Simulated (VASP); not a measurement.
# LaS (Pm-3m) in VASP: notebook

Runs on LaS. Level: r2SCAN. Tasks: relaxation of cell and atoms, single point.

Program: VASP 6.6.1. These are calculated values, not measurements. Logs are shortened: lines on timing, memory, paths and dates and some standing lists are left out, and cuts for length are marked.

### 1 The cell of the first run

The structure is cubic, space group Pm-3m (No. 221). Conventional cell: a = 3.321 Å, b = 3.321 Å, c = 3.321 Å, α = 90.00°, β = 90.00°, γ = 90.00°. La (site symmetry m-3m) has 8 S at 2.88 Å and 6 La at 3.32 Å within 3.8 Å. S (site symmetry m-3m) has 8 La at 2.88 Å and 6 S at 3.32 Å within 3.8 Å.

### 2 Relaxation of cell and atoms, r2SCAN, target pressure 30 GPa, at which the enthalpy is minimised

Contents of POSCAR:

```
LaS
1.0
    3.3208900720      0.0000000000      0.0000000000
    0.0000000000      3.3208900720      0.0000000000
    0.0000000000      0.0000000000      3.3208900720
La S
1 1
Direct
    0.0000000000      0.0000000000      0.0000000000
    0.5000000000      0.5000000000      0.5000000000
```

Contents of INCAR.step1:

```
  ALGO = Normal
  EDIFF = 1E-4
  ENCUT = 600
  GGA = PE
  ISMEAR = 0
  LASPH = True
  LCHARG = False
  LREAL = False
  LWAVE = True
  NELM = 100
  PREC = Accurate
  SIGMA = 0.1
```

Contents of INCAR.step2:

```
  ALGO = Normal
  EDIFF = 1E-6
  EDIFFG = -0.002
  ENCUT = 600
  IBRION = 2
  ISIF = 3
  ISMEAR = 0
  ISTART = 1
  LASPH = True
  LCHARG = False
  LMIXTAU = True
  LREAL = False
  LWAVE = False
  METAGGA = R2SCAN
  NELM = 100
  NSW = 100
  PREC = Accurate
  PSTRESS = 300.0
  SIGMA = 0.1
```

Contents of KPOINTS:

```
k-points
0
Gamma
  12 12 12
```

Potentials or basis: VASP PAW PBE potentials, release 64 (La, S).

Launch:

```sh
$ cat potpaw_PBE.64/La/POTCAR potpaw_PBE.64/S/POTCAR > POTCAR
$ cp INCAR.step1 INCAR
$ mpirun -np 1 vasp_std > vasp.out
$ cp INCAR.step2 INCAR
$ mpirun -np 1 vasp_std > vasp.out
```

OUTCAR:

```text
EDIFF = 1E-6
   EDIFFG = -0.002
   ENCUT = 600
   IBRION = 2
   ISIF = 3
   ISMEAR = 0
   ISTART = 1
   LASPH = True
   LREAL = False
   METAGGA = R2SCAN
   NELM = 100
   NSW = 100
   PREC = Accurate
   PSTRESS = 300.0

 ion  position               nearest neighbor table
   1  0.000  0.000  0.000-   2 2.88   2 2.88   2 2.88   2 2.88   2 2.88   2 2.88   2 2.88   2 2.88

   2  0.500  0.500  0.500-   1 2.88   1 2.88   1 2.88   1 2.88   1 2.88   1 2.88   1 2.88   1 2.88

  LATTYP: Found a simple cubic cell.
 ALAT       =     3.3208900720

  Lattice vectors:

 A1 = (   3.3208900720,   0.0000000000,   0.0000000000)
 A2 = (   0.0000000000,   3.3208900720,   0.0000000000)
 A3 = (   0.0000000000,   0.0000000000,   3.3208900720)

Analysis of symmetry for initial positions (statically):
=====================================================================
 Subroutine PRICEL returns:
 Original cell was already a primitive cell.

 Routine SETGRP: Setting up the symmetry group for a
 simple cubic supercell.

 Subroutine GETGRP returns: Found 48 space group operations
 (whereof 48 operations were pure point group operations)
 out of a pool of 48 trial point group operations.

The static configuration has the point symmetry O_h .

Analysis of symmetry for dynamics (positions and initial velocities):
=====================================================================
 Subroutine PRICEL returns:
 Original cell was already a primitive cell.

 Routine SETGRP: Setting up the symmetry group for a
 simple cubic supercell.

 Subroutine GETGRP returns: Found 48 space group operations
 (whereof 48 operations were pure point group operations)
 out of a pool of 48 trial point group operations.

The dynamic configuration has the point symmetry O_h .

 Subroutine INISYM returns: Found 48 space group operations
 (whereof 48 operations are pure point group operations),
 and found     1 'primitive' translations

----------------------------------------------------------------------------------------

                                     Primitive cell

  volume of cell :      36.6238

  direct lattice vectors                    reciprocal lattice vectors
     3.320890072  0.000000000  0.000000000     0.301124090  0.000000000  0.000000000
     0.000000000  3.320890072  0.000000000     0.000000000  0.301124090  0.000000000
     0.000000000  0.000000000  3.320890072     0.000000000  0.000000000  0.301124090

  length of vectors
     3.320890072  3.320890072  3.320890072     0.301124090  0.301124090  0.301124090

  position of ions in fractional coordinates (direct lattice)
     0.000000000  0.000000000  0.000000000
     0.500000000  0.500000000  0.500000000

  ion indices of the primitive-cell ions
   primitive index   ion index
                 1           1
                 2           2

----------------------------------------------------------------------------------------

 KPOINTS: k-points

Automatic generation of k-mesh.
 Grid dimensions read from file:
 generate k-points for:   12   12   12

 Generating k-lattice:

  Cartesian coordinates                     Fractional coordinates (reciprocal lattice)
     0.025093674  0.000000000  0.000000000     0.083333333  0.000000000  0.000000000
     0.000000000  0.025093674  0.000000000     0.000000000  0.083333333  0.000000000
     0.000000000  0.000000000  0.025093674     0.000000000  0.000000000  0.083333333

  Length of vectors
     0.025093674  0.025093674  0.025093674

  Shift w.r.t. Gamma in fractional coordinates (k-lattice)
     0.000000000  0.000000000  0.000000000

 Subroutine IBZKPT returns following result:
 ===========================================

 Found     84 irreducible k-points:

 Following reciprocal coordinates:
            Coordinates               Weight
  0.000000  0.000000  0.000000      1.000000
  0.083333  0.000000  0.000000      6.000000
  0.166667  0.000000  0.000000      6.000000
  0.250000  0.000000  0.000000      6.000000
  0.333333  0.000000  0.000000      6.000000
  0.416667  0.000000  0.000000      6.000000
[... 16 lines left out ...]
  0.333333  0.333333  0.000000     12.000000
  0.416667  0.333333  0.000000     24.000000
 [... further k-points ...]
   k-points           NKPTS =     84   k-points in BZ     NKDIM =     84   number of bands    NBANDS=     12
   number of dos      NEDOS =    301   number of ions     NIONS =      2
   total plane-waves  NPLWV =  21952
   dimension x,y,z NGX =    28 NGY =   28 NGZ =   28
   dimension x,y,z NGXF=    56 NGYF=   56 NGZF=   56
   ions per type =               1   1
   NGX,Y,Z   is equivalent  to a cutoff of  14.02, 14.02, 14.02 a.u.
   NGXF,Y,Z  is equivalent  to a cutoff of  28.03, 28.03, 28.03 a.u.
 SYSTEM =  unknown system
   PREC   = accura    normal or accurate (medium, high low for compatibility)
   ISTART =      1    job   : 0-new  1-cont  2-samecut
   ICHARG =      0    charge: 1-file 2-atom 10-const
   ISPIN  =      1    spin polarized calculation?
   LNONCOLLINEAR =      F non collinear calculations
   LSORBIT =      F    spin-orbit coupling
   LASPH  =      T    aspherical Exc in radial PAW
   ENCUT  =  600.0 eV  44.10 Ry    6.64 a.u.   6.63  6.63  6.63*2*pi/ulx,y,z
   NELM   =    100;   NELMIN=  2; NELMDL=  0     # of ELM steps
   EDIFF  = 0.1E-05   stopping-criterion for ELM
   LREAL  =      F    real-space projection
   EDIFFG = -.2E-02   stopping-criterion for IOM
   NSW    =    100    number of steps for IOM
   IBRION =      2    ionic relax: 0-MD 1-quasi-New 2-CG
   NFREE  =      1    steps in history (QN), initial steepest desc. (CG)
   ISIF   =      3    stress and relaxation
   ISYM   =      2    0-nonsym 1-usesym 2-fastsym
   POTIM  = 0.5000    time-step for ionic-motion
   TEBEG  =    0.0;   TEEND  =   0.0 temperature during run
   PSTRESS=  300.0 pullay stress
   NELECT =      17.0000    total number of electrons
   NUPDOWN=      -1.0000    fix difference up-down
   EMIN   =  10.00;   EMAX   =-10.00  energy-range for DOS
   EFERMI =   0.00;   METHOD = LEGACY
   ISMEAR =     0;   SIGMA  =   0.10  broadening in eV -4-tet -1-fermi 0-gaus
   EFERMI_NEDOS =   21; number of points for ismear=-14 and -15
   IALGO  =     38    algorithm
   IMIX   =      4    mixing-type and parameters
     AMIX     =   0.40;   BMIX     =  1.00
     AMIX_MAG =   1.60;   BMIX_MAG =  1.00
  volume/ion in A,a.u.               =      18.31       123.57
  Fermi-wavevector in a.u.,A,eV,Ry     =   1.267564  2.395349 21.860740  1.606719
  Thomas-Fermi vector in A             =   2.400705
   LORBIT       =      0    0 simple, 1 ext, 2 COOP (PROOUT), +10 PAW based schemes
   METAGGA = R2SCAN    functional components
   LHFCALC =     F    Hartree Fock is set to
   AEXX    =    0.0000 exact exchange contribution
   IVDW    =     0    specifies the selected vdW correction
   LEPSILON=     F    determine dielectric tensor
   LRPA    =     F    only Hartree local field effects (RPA)
 conjugate gradient relaxation of ions
 non-spin polarized calculation
 Gauss-broadening in eV      SIGMA  =   0.10
  energy-cutoff  :      600.00
  volume of cell :       36.62
 maximum number of plane-waves:      1240
 NGX is ok and might be reduce to    28
   NGX = 13   NGY = 13   NGZ = 13

--------------------------------------- Ionic step        1  -------------------------------------------

 number of electron      16.9999996 magnetization

 Free energy of the ion-electron system (eV)
  ---------------------------------------------------
  ext. energy  EPLUGINS =         0.00000000
  ---------------------------------------------------
  free energy    TOTEN  =       -41.28433225 eV

  energy without entropy =      -41.27933359  energy(sigma->0) =      -41.28183292

------------------------ aborting loop because EDIFF is reached ----------------------------------------

  FORCE on cell =-STRESS in cart. coord.  units (eV):
  Direction    XX          YY          ZZ          XY          YZ          ZX
  --------------------------------------------------------------------------------------
  -------------------------------------------------------------------------------------
  Total        6.7708220      6.7708220      6.7708220      0.0000000     -0.0000000      0.0000000
  in kB      296.2023375    296.2023375    296.2023375      0.0000000     -0.0000000      0.0000000
  external PRESSURE =      -3.7976625 kB  Pullay stress =     300.0000000 kB
[... 61 lines left out ...]
  enthalpy is  TOTEN    =       -34.4263747556 eV   P V=        6.8146430498

--------------------------------------- Ionic step        3  -------------------------------------------

 number of electron      16.9999997 magnetization

 Free energy of the ion-electron system (eV)
  ---------------------------------------------------
  ext. energy  EPLUGINS =         0.00000000
  ---------------------------------------------------
  free energy    TOTEN  =       -41.27074625 eV

  energy without entropy =      -41.26577986  energy(sigma->0) =      -41.26826306

 E-fermi :  13.0480     XC(G=0): -12.3511

 val. band max:       13.0370391940   @ k =   0.4167   0.3333   0.0000
 cond. band min:      13.1209686855   @ k =   0.4167   0.2500   0.0000
 fundamental gap:      0.0839294914
 Fermi energy:        13.0479504383

 k-point     1 :       0.0000    0.0000    0.0000
  band No.  band energies     occupation
      1     -21.2749      2.00000
      2      -3.7514      2.00000
      3      -3.7514      2.00000
      4      -3.7514      2.00000
      5      -2.5213      2.00000
      6      10.3058      2.00000
      7      10.3058      2.00000
      8      10.3058      2.00000
      9      10.5132      2.00000
     10      10.5132      2.00000
     11      15.4753      0.00000
     12      15.4753      0.00000
[... 331 lines left out ...]
 k-point    24 :       0.4167    0.3333    0.0000
  band No.  band energies     occupation
      1     -20.7692      2.00000
      2      -5.9807      2.00000
      3      -5.2417      2.00000
      4      -3.2358      2.00000
      5      -1.2258      2.00000
      6       7.6752      2.00000
      7       8.6122      2.00000
      8       9.5901      2.00000
      9      13.0370      1.12263
     10      14.9241      0.00000
     11      15.0243      0.00000
     12      15.3085      0.00000

 [... further k-points ...]

------------------------ aborting loop because EDIFF is reached ----------------------------------------

  FORCE on cell =-STRESS in cart. coord.  units (eV):
  Direction    XX          YY          ZZ          XY          YZ          ZX
  --------------------------------------------------------------------------------------
  -------------------------------------------------------------------------------------
  Total        6.8457782      6.8457782      6.8457782     -0.0000000      0.0000000      0.0000000
  in kB      300.0796897    300.0796897    300.0796897     -0.0000000      0.0000000      0.0000000
  external PRESSURE =       0.0796897 kB  Pullay stress =     300.0000000 kB
[... 17 lines left out ...]
  FREE ENERGIE OF THE ION-ELECTRON SYSTEM (eV)
  ---------------------------------------------------
  free  energy   TOTEN  =       -41.2707462526 eV

  energy  without entropy=      -41.2657798578  energy(sigma->0) =      -41.26826306

  enthalpy is  TOTEN    =       -34.4267860784 eV   P V=        6.8439601741

 reached required accuracy - stopping structural energy minimisation
```

It took 5.4 min on 1 thread of Intel Xeon 6975P-C, shared host; peak memory 0.22 GiB.

What came out:

| Item | Value |
| --- | --- |
| Free energy | -41.2707 eV |
| Relaxed volume | 18.28 Å³/atom |
| Relaxed cell | a = 3.319 Å, b = 3.319 Å, c = 3.319 Å, α = 90.00°, β = 90.00°, γ = 90.00° |
| Space group after relaxing (to 0.1 Å) | Pm-3m (No. 221) |
| Energy change on relaxing (the run minimises the enthalpy) | +6.8 meV/atom |
| Ionic steps | 3 |
| Pressure after relaxing | 30.0 GPa |
| Band gap on the k mesh | zero (an odd number of electrons rules out a gap without spin polarisation) |

Step by step:
| step | energy change (eV) | largest force (eV/Å) | pressure (GPa) | volume (Å³) |
| --- | --- | --- | --- | --- |
| 1 | 0.0000 | 0.0000 | 29.62 | 36.62 |
| 2 | 0.0433 | 0.0000 | 30.85 | 36.39 |
| 3 | 0.0136 | 0.0000 | 30.01 | 36.55 |

Final structure:
```
La S
1.0
     3.31868    0.00000    0.00000
     0.00000    3.31868    0.00000
     0.00000    0.00000    3.31868
La S
1 1
Cartesian
  0.0000 0.0000 0.0000
  1.6593 1.6593 1.6593
```

Caveat: the cell is relaxed towards a set pressure, so the run minimises the enthalpy, not the energy; the PAW data sets were made with another functional, which shifts forces and pressure a little; spin-orbit coupling is left out, which moves the levels of the heavy elements.

### 3 Single point, r2SCAN

POSCAR is that of step 2.

Contents of INCAR.step1:

```
SYSTEM = LaS
ALGO = Normal
EDIFF = 1E-4
ENCUT = 520
GGA = PE
ISMEAR = 0
LASPH = .TRUE.
LCHARG = .FALSE.
LREAL = .FALSE.
LWAVE = .TRUE.
NBANDS = 16
NELM = 100
PREC = Accurate
SIGMA = 0.1
```

Contents of INCAR.step2:

```
SYSTEM = LaS
ALGO = Normal
EDIFF = 1E-6
ENCUT = 520
ISIF = 2
ISMEAR = 0
ISTART = 1
LASPH = .TRUE.
LCHARG = .FALSE.
LMIXTAU = .TRUE.
LREAL = .FALSE.
LWAVE = .FALSE.
METAGGA = R2SCAN
NBANDS = 16
NELM = 100
PREC = Accurate
SIGMA = 0.1
```

Contents of KPOINTS:

```
k-points
0
G
  12 12 12
  0 0 0
```

Potentials or basis: VASP PAW PBE potentials, release 64 (La, S).

Launch:

```sh
$ cat potpaw_PBE.64/La/POTCAR potpaw_PBE.64/S/POTCAR > POTCAR
$ cp INCAR.step1 INCAR
$ mpirun -np 1 vasp_std > vasp.out
$ cp INCAR.step2 INCAR
$ mpirun -np 1 vasp_std > vasp.out
```

Wall time 93 s (1 thread of Intel Xeon 6975P-C (Granite Rapids), shared host); peak memory 0.22 GiB.

The run converged. Its results:

```yaml
Free_energy: -41.2833 eV
Pressure: 29.6 GPa
Band_gap_on_the_k_mesh: zero (an odd number of electrons rules out a gap without spin polarisation)
```

Levels at points of the mesh, in eV from the Fermi level:
```tsv
k point	band 6	band 7	band 8	band 9	band 10	band 11
(0.00, 0.00, 0.00)	-2.74	-2.74	-2.74	-2.53	-2.53	2.42
(0.50, 0.00, 0.00)	-7.08	-4.20	-4.20	-0.88	0.89	2.22
(0.50, 0.50, 0.00)	-4.51	-4.51	-3.08	-0.65	1.64	1.64
(0.50, 0.50, 0.50)	-7.70	-7.70	-7.70	2.57	2.57	2.57
```

Caveat: the PAW data sets were made with another functional, which shifts forces and pressure a little; spin-orbit coupling is left out, which moves the levels of the heavy elements.

[end of part 1 of 2]
